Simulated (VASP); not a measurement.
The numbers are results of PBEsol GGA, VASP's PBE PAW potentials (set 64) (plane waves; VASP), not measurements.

VASP input:

**POSCAR**
```
BeO
1
    1.3071283804    -2.2640131621     0.0000000000
    1.3071283804     2.2640131621     0.0000000000
    0.0000000000     0.0000000000     4.3750920580
Be O
2 2
Direct
  0.6666670000   0.3333330000   0.5000633700
  0.3333330000   0.6666670000   0.0000633700
  0.6666670000   0.3333330000   0.8779366300
  0.3333330000   0.6666670000   0.3779366300
```

### KPOINTS
```
Automatic mesh
0
Gamma
10 10 6
0 0 0
```

**INCAR**
```
! general
SYSTEM = BeO
PREC   = Accurate
ENCUT  = 600   ! plane-wave cut-off (eV)
LREAL  = .FALSE.
LASPH  = .TRUE.

! electronic loop
EDIFF  = 1E-7
NELM   = 100
ALGO   = Normal

! smearing
ISMEAR = 0   ! Gaussian
SIGMA  = 0.05   ! width (eV)

! functional
GGA    = PS

! ions
ISIF   = 2

! output
LWAVE  = .FALSE.
LCHARG = .FALSE.
```

POTCAR, in this order: Be O (PBE.64 set). Program: vasp_std.

Problem. What does the run give for the energy per atom (σ→0), pressure, largest force?

Solution. 
- energy per atom (σ→0): -7.389 eV/atom
- pressure: 15.06 GPa
- largest force: 0.205 eV/Å

**OSZICAR**
```
...
DAV:   7    -0.295711538551E+02    0.47404E-01   -0.15478E-01  1660   0.392E+00    0.185E+00
DAV:   8    -0.295561501158E+02    0.15004E-01   -0.36273E-02  1508   0.262E+00    0.261E-01
DAV:   9    -0.295551050416E+02    0.10451E-02   -0.36209E-03  1732   0.629E-01    0.600E-02
DAV:  10    -0.295552510293E+02   -0.14599E-03   -0.26551E-04  1572   0.158E-01    0.302E-02
DAV:  11    -0.295552410440E+02    0.99854E-05   -0.39134E-05  1708   0.622E-02    0.681E-03
DAV:  12    -0.295552406236E+02    0.42035E-06   -0.30580E-06  1592   0.182E-02    0.118E-03
DAV:  13    -0.295552406052E+02    0.18460E-07   -0.16227E-07  1212   0.426E-03
   1 F= -.29555241E+02 E0= -.29555241E+02  d E =-.195453E-15
```

The compound is BeO in the wurtzite structure. This cell was strained or had an atom moved on purpose.
